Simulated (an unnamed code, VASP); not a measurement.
## SnGe in two plane-wave programs

Wanted: the spread between two codes on one cell, functional and k mesh. The cell is generated by rule, not measured, and may not be a known phase. The cell is taken from a series of runs on this material, whose earlier steps may have relaxed, scaled, displaced or heated it; both programs get it as it stands.

Calculated with the unnamed code; plane waves, with VASP 6.6.1 beside it; LDA.

The structure was built from a prototype and need not be the compound's stable phase.

## Step 1: The starting structure

It takes space group I-4m2 (No. 119, tetragonal). Conventional cell: a = 4.279 Å, b = 4.279 Å, c = 18.236 Å, α = 90.00°, β = 90.00°, γ = 90.00°. Ge has 2 Ge at 2.51 Å and 2 Sn at 2.62 Å nearest. Nearest to Ge lie 4 Ge at 2.51 Å. Nearest to Sn lie 2 Ge at 2.62 Å and 2 Sn at 2.75 Å. Nearest to Sn lie 4 Sn at 2.75 Å. Farther neighbours are not listed. That group holds within 0.01 Å; judged at 0.001 Å it is C2 (No. 5).

Structure file:

```cif
data_structure
_symmetry_space_group_name_H-M 'P 1'
_symmetry_Int_Tables_number 1
_cell_length_a 4.2787
_cell_length_b 4.2787
_cell_length_c 9.6034
_cell_angle_alpha 77.174
_cell_angle_beta 77.174
_cell_angle_gamma 90.005
_cell_volume 166.93
loop_
_atom_site_label
_atom_site_type_symbol
_atom_site_fract_x
_atom_site_fract_y
_atom_site_fract_z
_atom_site_occupancy
Ge1 Ge 0.98881 0.98903 0.02223 1
Ge2 Ge 0.41682 0.91651 0.16667 1
Ge3 Ge 0.34431 0.34452 0.31110 1
Sn4 Sn 0.76149 0.26124 0.47729 1
Sn5 Sn 0.66648 0.66685 0.66667 1
Sn6 Sn 0.07209 0.57185 0.85604 1
```

## Step 2: unnamed code: zone-centre phonons, LDA

The unnamed code runs on its PAW soft_1 files.

Second derivatives magnify differences that forces hide, and they need a tight electronic threshold.

input.yaml

```yaml
crystal:
  lattice:
    - [4.2787289395, -0.0001932532, -0.0017091394]
    - [-0.0001932532, 4.2787289395, -0.0017091394]
    - [2.1356471993, 2.1356471993, 9.1161460301]
  atoms:
    - { symbol: Ge, position: [-0.0111882274, -0.0109725633, 0.0222298075] }
    - { symbol: Ge, position: [0.4168202302, 0.9165131031, 0.1666666667] }
    - { symbol: Ge, position: [0.3443058966, 0.3445215607, 0.3111035258] }
    - { symbol: Sn, position: [0.7614856001, 0.2612394663, 0.4772903068] }
    - { symbol: Sn, position: [0.6664826335, 0.6668506998, 0.6666666667] }
    - { symbol: Sn, position: [0.072093867, 0.5718477333, 0.8560430265] }
kpoints:
  mp_grid: { grid: [8, 8, 3] }
hamiltonian:
  xc: lda
  pseudopotentials: { kind: paw, paw: { folder: soft_1 }, xc_functional: pbe }
scf:
  occupations: { method: gaussian, width: 0.02 }
output:
  eigenvalues: true
phonons:
  method: dfpt
```

Started as:

```
$ dft run input.yaml --threads 8 --pin off --max-ram 20480MiB --backend cpu --events-out ev --progress --plain --runs-dir out
```

Numbers of over 12 decimals in the logs are rounded to 6 here.

Output:

```text
Engine: dft, aarch64-unknown-linux-gnu
Pseudopotentials: kind: paw
Pseudopotential: Ge, paw, valence charge 14, recommended cutoff 420 eV (normal), soft_1/Ge.paw
Pseudopotential: Sn, paw, valence charge 14, recommended cutoff 420 eV (normal), soft_1/Sn.paw
Functional definition: SPW92
  exchange = slater_x
  correlation = pw_c
Crystal: 6 atoms, lattice volume = 166.925 Å³
Basis set: ecut = 420 eV, 3223 PW (Γ), exchange–correlation on 60×60×144 points (8 copies of the dense FFT grid, shifted against one another)
Bands: 51, of which v1, the nominal top of the filled ones, is band 42 counted from 1 (41 counted from 0)
Symmetry: 2 space group operations
k-points: 98 of 192 (irreducible under 1 space group operation, time reversal used)
Non-local potential: Ge, projectors of the file, l = 0: 2, l = 1: 2, l = 2: 3, l = 3: 1
Non-local potential: Sn, projectors of the file, l = 0: 2, l = 1: 2, l = 2: 2, l = 3: 1
PAW form: soft (Blöchl's): semilocal exchange-correlation on the pseudo side does not see the compensation charge
PAW frozen core: Ge, regenerated for the run's functional, and the local potential with it (the file was generated under x = pbe(κ = 0.804, μ = 0.219515), c = pbe(β = 0.066725))
PAW frozen core: Sn, regenerated for the run's functional, and the local potential with it (the file was generated under x = pbe(κ = 0.804, μ = 0.219515), c = pbe(β = 0.066725))
PAW one-centre angular grid: Ge, 590 points (default); XC on 64 Gauss nodes
PAW one-centre angular grid: Sn, 590 points (default); XC on 64 Gauss nodes
Initial density: superposition of atomic densities (chi_scale 0.1, normalization cell, long waves kept (reshape's long-wave potential 0.10 eV rms))
Initial wavefunctions: pseudopotential atomic-orbital guess
Functional: x = slater, c = lda
SCF iter   1: F=—  HF=-30285.904911 eV  |F-HF|=—  |Δ(HF+E_count)|=         —  Δρ=2.73e-2  dr2=1.40e0  ethr=3.10e-3  ⟨swp⟩=6.4  Hψ=20219  notcnv=0
preconditioner: auto → Resta (q_TF=auto, 2.433 Å⁻¹)  ε∞=2.6  [insulator: Δε(μ)=0.082 eV  Ē_g=20.859 eV  σ=0.020 eV  W_gap=1.00  n_scr=42 (ndim 8)  ℏωp=26.3 eV  f_vac=0.002  D(μ)=0.01/eV (n_scr^D=0)  ε∞_Penn≈2.6]
SCF iter   2: F=—  HF=-30285.610876 eV  |F-HF|=—  |Δ(HF+E_count)|=   2.94e-1  Δρ=1.52e-2  dr2=4.28e-1  ethr=1.67e-3  ⟨swp⟩=2.2  Hψ=6406  notcnv=0  defer=279
SCF iter   3: F=—  HF=-30285.521537 eV  |F-HF|=—  |Δ(HF+E_count)|=   8.93e-2  Δρ=3.15e-3  dr2=1.18e-1  ethr=5.09e-4  ⟨swp⟩=2.9  Hψ=6845  notcnv=0  defer=279
SCF iter   4: F=—  HF=-30285.500333 eV  |F-HF|=—  |Δ(HF+E_count)|=   2.12e-2  Δρ=1.11e-3  dr2=3.30e-3  ethr=1.40e-4  ⟨swp⟩=3.2  Hψ=12887  notcnv=0  defer=276
SCF iter   5: F=—  HF=-30285.500412 eV  |F-HF|=—  |Δ(HF+E_count)|=   7.97e-5  Δρ=3.64e-4  dr2=2.58e-4  ethr=3.93e-6  ⟨swp⟩=2.7  Hψ=9882  notcnv=0  defer=272
SCF iter   6: F=—  HF=-30285.500542 eV  |F-HF|=—  |Δ(HF+E_count)|=   1.30e-4  Δρ=6.42e-5  dr2=7.80e-6  ethr=3.07e-7  ⟨swp⟩=3.0  Hψ=8920  notcnv=0  defer=272
SCF iter   7: F=—  HF=-30285.500542 eV  |F-HF|=—  |Δ(HF+E_count)|=   6.41e-7  Δρ=2.97e-5  dr2=1.30e-6  ethr=9.28e-9  ⟨swp⟩=2.0  Hψ=8842  notcnv=0  defer=272
SCF iter   8: F=—  HF=-30285.500541 eV  |F-HF|=—  |Δ(HF+E_count)|=   7.05e-7  Δρ=6.28e-6  dr2=5.02e-8  ethr=1.54e-9  ⟨swp⟩=2.0  Hψ=8871  notcnv=0  defer=272
SCF iter   9: F=—  HF=-30285.500541 eV  |F-HF|=—  |Δ(HF+E_count)|=   5.22e-8  Δρ=1.78e-6  dr2=4.65e-9  ethr=5.98e-11  ⟨swp⟩=2.0  Hψ=8842  notcnv=0  defer=272
SCF iter  10: F=—  HF=-30285.500541 eV  |F-HF|=—  |Δ(HF+E_count)|=   3.11e-9  Δρ=6.21e-7  dr2=6.37e-10  ethr=5.54e-12  ⟨swp⟩=2.0  Hψ=8842  notcnv=0  defer=272
SCF iter  11: F=—  HF=-30285.500541 eV  |F-HF|=—  |Δ(HF+E_count)|=  3.31e-10  Δρ=2.24e-7  dr2=8.58e-11  ethr=1.00e-12  ⟨swp⟩=2.0  Hψ=8842  notcnv=0  defer=272
SCF iter  12: F=-30285.500541 eV  HF=-30285.500541 eV  |F-HF|=0.00e0  |Δ(HF+E_count)|=  3.64e-12  Δρ=5.82e-8  dr2=6.57e-12  ethr=1.00e-12  ⟨swp⟩=13.1  Hψ=29155  notcnv=0
SCF 1 converged in 12 iterations: F = -30285.500541 eV  dr2 = 6.57e-12
  greatest PAW one-centre occupation: 0.998 electrons in one spin orbital (limit 2), on the Ge atom at site 1 (counted from 0), in its partial waves of l = 2
DFPT response loops at Γ: preconditioner auto → Kerker (q_TF=auto, 2.433 Å⁻¹) (partly filled bands, converged f_vac=0.063); β = 1.00, the filter's whole step (`scf.mixing.beta` (0.50) is not read by the response loops under this deck's `scf.mixing.preconditioner`; to damp them name `kerker` or `kerker_dos`, under which they read `scf.mixing.beta`, and type it under 1.00, their step now; both keys bind the ground state too); Broyden in place of MSR1
SCF converged after 12 iterations
Free energy (F): -30285.500541 eV
Harris-Foulkes:  -30285.500541 eV  (|F-HF|=0.00e0)
Internal energy: -30285.500541 eV  (E = F + TS)
E sigma→0 (E₀):  -30285.500541 eV
Entropy (-TS):   -0.000000 eV (-0.000 meV/atom)
Fermi energy:    7.933956 eV
--- Per-component energies (eV) ---
  E_band       = -834.621850
  E_kinetic    = 789.172479
  E_local      = -10913.887146  (includes V_loc(G=0)·N_el)
  E_nonlocal   = 1109.367836
  E_hartree    = 5240.843536
  E_xc         = -589.774112
  E_vxc        = -440.939248  (∫ρ·V_xc dr)
  E_paw        = -18478.416860  (= ΣΔE_a)
  E_vpaw       = -1860.023640  (= ΣTr[D̂ρ^β])
  E_aug_tail   = 0.000869  (compensation charges beyond the density's cutoff)
  E_ewald      = -7449.806794
  E_core_change = 6.999652  (= ΣΔE_core)
  E_smearing   = -0.000000  (= −TS)
  E_closure    = 0.000000  (closes the sum)
  Σ components = -30285.500541   (vs F -30285.500541, Δ=0.00e0)
--- Band table (eV; the first three rows and the last of 98) ---
  k-point 0: bands = [... 38 lower, 6.1789, 7.3118, 7.9916, 8.2425, 8.2432, 8.4501, 8.5522, 10.0855, ... 5 higher]
  k-point 1: bands = [... 38 lower, 6.5907, 6.5909, 7.6162, 7.6166, 8.4106, 8.6029, 9.4240, 9.7088, ... 5 higher]
  k-point 2: bands = [... 38 lower, 6.2099, 6.2803, 7.6405, 8.1365, 8.5342, 8.9745, 9.1721, 10.2368, ... 5 higher]
  k-point 97: bands = [... 38 lower, 4.9193, 4.9341, 5.2948, 5.3015, 8.9402, 9.0733, 9.5800, 9.6978, ... 5 higher]
--- Phonons (Γ-DFPT): 10 representative perturbations + reference, on 98 of 192 k-points (Σ response iterations 32) ---
  k mesh reduced under 1 symmetry operation, with k and −k counted as one. Each operation leaves every solved perturbation unchanged. A smaller set is not used because it would not reduce the number of displacements times k-points to solve
  ASR residual: 1.333e-4 → 0.000e0 eV/Å²; symmetrization residual: 8.633e-5 eV/Å²
  ASR residual per site (eV/Å²): 4.38e-5 1.33e-4 4.38e-5 6.75e-5 1.06e-4 6.75e-5
  Γ frequencies (cm⁻¹): 0.00 0.00 0.00 39.85 39.85 62.48 62.49 129.94 137.09 191.84 191.85 205.02 219.45 224.68 224.74 239.34 239.41 248.45
  non-analytic LO–TO correction: not included (Born effective charges unavailable; polar crystals: no LO–TO splitting at Γ)
```

It took 2.8 min on 8 threads of Arm Neoverse V1, shared host; peak memory 2.7 GiB.

(Part 1 of 3 ends here.)

[Lines on the potential files, build, host, timing and source positions are cut from VASP's logs without a mark.]

[Logs are printed without paths, hosts, clocks, repeated set-up lines and the standing remarks that a program may print on its own settings, such as how far it seeks lower states.]

[Hosts, paths, dates, database ids (printed as entryN), source tags and the programs' standing remarks are cut or masked in the printed files.]

[VASP runs that did not converge can be left out without a line of their own.]
